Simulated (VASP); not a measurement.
Method: PBE GGA, VASP's PBE PAW potentials (set 64) (plane waves; VASP).

A VASP calculation is set up with these files.

POSCAR:
```
MnAs
1
    1.9072440000    -3.1406900000     0.0000000000
    1.9072440000     3.1406900000     0.0000000000
    0.0000000000     0.0000000000     5.7573900000
Mn As
2 2
Direct
  0.0000000000   0.0000000000   0.5000000000
  0.0000000000   0.0000000000   0.0000000000
  0.3333330000   0.6666670000   0.2500000000
  0.6932610000   0.3599270000   0.7500000000
```

INCAR:
```
ALGO  =  Normal
EDIFF  =  1E-6
ENCUT  =  400
GGA  =  PE
ISIF  =  2
ISMEAR  =  1
ISPIN  =  2
LASPH  =  .True.
LCHARG  =  .False.
LMAXMIX  =  4
LORBIT  =  10
LREAL  =  .False.
LWAVE  =  .False.
MAGMOM  =  2*3.6 2*0.0
NELM  =  100
PREC  =  Accurate
SIGMA  =  0.1
SYSTEM  =  MnAs
```

### KPOINTS
```
Automatic mesh
0
Monkhorst-Pack
11 11 6
0 0 0
```

POTCAR, in this order: Mn_pv As (PBE.64 set). Program: vasp_std.

Output of the run:

File OSZICAR:
```
       N       E                     dE             d eps       ncg     rms          rms(c)
DAV:   1     0.291126380276E+03    0.29113E+03   -0.17412E+04 21496   0.122E+03
DAV:   2    -0.130500860554E+02   -0.30418E+03   -0.29189E+03 19446   0.365E+02
DAV:   3    -0.304651332728E+02   -0.17415E+02   -0.16934E+02 22374   0.935E+01
DAV:   4    -0.308534766912E+02   -0.38834E+00   -0.38652E+00 20854   0.132E+01
DAV:   5    -0.308583082643E+02   -0.48316E-02   -0.48299E-02 21360   0.175E+00    0.170E+01
DAV:   6    -0.318060793857E+02   -0.94777E+00   -0.37391E+01 19946   0.617E+01    0.222E+01
DAV:   7    -0.280048148845E+02    0.38013E+01   -0.15744E+01 19746   0.438E+01    0.563E+00
DAV:   8    -0.281371507971E+02   -0.13234E+00   -0.10478E+00 20072   0.575E+00    0.305E+00
DAV:   9    -0.281281131457E+02    0.90377E-02   -0.19507E-01 20504   0.376E+00    0.141E+00
DAV:  10    -0.281324076420E+02   -0.42945E-02   -0.26831E-02 19828   0.116E+00    0.795E-01
DAV:  11    -0.281350100920E+02   -0.26025E-02   -0.91059E-03 20716   0.842E-01    0.214E-01
DAV:  12    -0.281352553046E+02   -0.24521E-03   -0.11028E-03 22318   0.251E-01    0.589E-02
DAV:  13    -0.281352639748E+02   -0.86703E-05   -0.78782E-05 20100   0.579E-02    0.240E-02
DAV:  14    -0.281352701455E+02   -0.61707E-05   -0.20545E-05 20734   0.330E-02    0.873E-03
DAV:  15    -0.281352696241E+02    0.52146E-06   -0.15009E-06 13698   0.979E-03
   1 F= -.28135270E+02 E0= -.28135224E+02  d E =-.135814E-03  mag=     6.3551
```

OUTCAR:
```
------------------------ aborting loop because EDIFF is reached ----------------------------------------
  FORCE on cell =-STRESS in cart. coord.  units (eV):
  Direction    XX          YY          ZZ          XY          YZ          ZX
  --------------------------------------------------------------------------------------
  Total       -2.4729946     -0.6416307     -2.8939864      0.3642313      0.0000000      0.0000000
  in kB      -57.4442777    -14.9042027    -67.2233410      8.4605949      0.0000000      0.0000000
  external PRESSURE =     -46.5239405 kB  Pullay stress =       0.0000000 kB
  volume of cell :       68.97
      direct lattice vectors                 reciprocal lattice vectors
     1.907244000 -3.140690000  0.000000000     0.262158381 -0.159200685  0.000000000
     1.907244000  3.140690000  0.000000000     0.262158381  0.159200685  0.000000000
     0.000000000  0.000000000  5.757390000     0.000000000  0.000000000  0.173689814
 POSITION                                       TOTAL-FORCE (eV/Angst)
 -----------------------------------------------------------------------------------
      0.00000      0.00000      2.87870         0.250766      0.029989     -0.036701
      0.00000      0.00000      0.00000         0.250766      0.029989      0.036701
      1.90724      1.04690      1.43935         0.052455     -0.219087      0.000000
      2.00869     -1.04690      4.31804        -0.553987      0.159109      0.000000
 -----------------------------------------------------------------------------------
    total drift:                               -0.000017     -0.000009     -0.000000
  FREE ENERGIE OF THE ION-ELECTRON SYSTEM (eV)
  ---------------------------------------------------
  free  energy   TOTEN  =       -28.1352696241 eV

  energy  without entropy=      -28.1351338103  energy(sigma->0) =      -28.13522435

 total charge

# of ion       s       p       d       tot
------------------------------------------
    1        0.276   6.233   5.047  11.556
    2        0.276   6.233   5.047  11.556
    3        1.229   1.502   0.047   2.778
    4        1.230   1.504   0.047   2.781
--------------------------------------------------
tot          3.011  15.471  10.189  28.671

 magnetization (x)

# of ion       s       p       d       tot
------------------------------------------
    1        0.037   0.024   3.186   3.247
    2        0.037   0.024   3.186   3.247
    3        0.011  -0.150   0.007  -0.131
    4        0.011  -0.150   0.008  -0.132
--------------------------------------------------
tot          0.096  -0.253   6.388   6.231
```
(Selected blocks of OUTCAR.)

OUTCAR:
```
 val. band max:        6.6829650526   @ k =   0.4545   0.2727   0.2500

 cond. band min:       6.6855443441   @ k =   0.2727   0.3636  -0.0833


 Fermi energy:         6.6835670267

 spin component 1

 k-point     1 :       0.0000    0.0000    0.0833
  band No.  band energies     occupation
      1     -43.3407      1.00000
      2     -43.3329      1.00000
      3     -43.3220      1.00000
      4     -43.3136      1.00000
      5     -43.1362      1.00000
      6     -43.0550      1.00000
      7      -6.3878      1.00000
      8      -4.0580      1.00000
      9       0.3612      1.00000
     10       2.4921      1.00000
     11       2.6269      1.00000
     12       3.2387      1.00000
     13       3.6863      1.00000
     14       3.7784      1.00000
     15       3.8343      1.00000
     16       3.9547      1.00000
     17       4.6958      1.00000
     18       4.7285      1.00000
     19       6.0147      1.00000
     20       7.1084     -0.00000
     21       7.5313     -0.00000
     22       7.8519     -0.00000
     23       9.2325      0.00000
     24       9.5474      0.00000
     25      10.5359      0.00000
     26      11.6850      0.00000

 k-point     2 :       0.0909    0.0000    0.0833
  band No.  band energies     occupation
      1     -43.3412      1.00000
      2     -43.3330      1.00000
      3     -43.3223      1.00000
      4     -43.3138      1.00000
      5     -43.1361      1.00000
      6     -43.0550      1.00000
      7      -6.2928      1.00000
      8      -4.0324      1.00000
      9       0.4668      1.00000
     10       2.4948      1.00000
     11       2.6144      1.00000
     12       3.2265      1.00000
     13       3.5974      1.00000
     14       3.7280      1.00000
     15       3.7896      1.00000
     16       3.9757      1.00000
     17       4.6716      1.00000
     18       4.7031      1.00000
     19       5.9990      1.00000
     20       6.6584      0.70597
...
```

The moments were started parallel, and other spin orders were not tried in this run.

The compound is MnAs in the NiAs type structure. The cell was not relaxed at this level, atoms are displaced from their ideal sites. The run is one of a series of settings (KPOINTS 11×11×6 Monkhorst-Pack mesh against the base run), some of them coarse on purpose.
